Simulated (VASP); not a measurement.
A convergence study with VASP on Ni2H (space group P3m1): one setting is varied, all else stays as given below, so the limit is that of these other settings.

```xyz
3
Lattice="2.4710 0.0000 0.0000 -1.2355 2.1400 0.0000 0.0000 0.0000 4.1097" Properties=species:S:1:pos:R:3 pbc="T T T"
Ni     0.0000     0.0000     1.1865
Ni     0.0000     1.4267     3.1668
H      1.2355     0.7133     0.1017
```

These are PBEsol GGA, VASP's PBE PAW potentials (set 64) (plane waves; VASP) values and carry that method's errors. The tightest run used: 550 eV cut-off, 24×24×12 Γ-centred mesh, first-order Methfessel-Paxton smearing of 0.10 eV, potentials Ni H.

```tsv
setting	E (eV/atom)	pressure (GPa)	largest force (eV/Å)	moment (μB)	irreducible k-points
1×1×1 mesh	-8.0522	-15.29	1.882	3.000	1
2×2×1 mesh	-4.8720	22.78	0.260	0.055	2
3×3×2 mesh	-5.2071	14.99	0.190	1.444	6
4×4×2 mesh	-5.2282	12.04	0.089	-0.145	8
5×5×2 mesh	-5.1717	14.27	0.091	0.865	10
6×6×3 mesh	-5.2566	10.90	0.050	0.448	17
7×7×4 mesh	-5.2340	11.49	0.140	-0.059	28
8×8×4 mesh	-5.2353	11.64	0.087	0.387	35
9×9×4 mesh	-5.2374	11.44	0.148	0.200	43
10×10×5 mesh	-5.2366	11.65	0.067	0.454	58
11×11×6 mesh	-5.2387	11.42	0.101	0.248	84
```

These are the cheaper rows. Estimate the results at 24×24×12 mesh, and how far the last row shown lies from them.

```tsv
quantity	tightest run	last row shown is off by
E (eV/atom)	-5.2376	-0.0011
pressure (GPa)	11.44	-0.02
largest force (eV/Å)	0.093	0.008
moment (μB)	0.248	0.000
```

Left out are rungs that failed or repeat a setting and relaxations that didn't move; long series are thinned to 24 rows.

The structure comes from a computed database's Ni2H entry (P3m1); how it stands against other phases isn't given here. The cell was not relaxed at this level, forces remain on its atoms. The spin order is the one that the start imposed; others were not tried in this run.
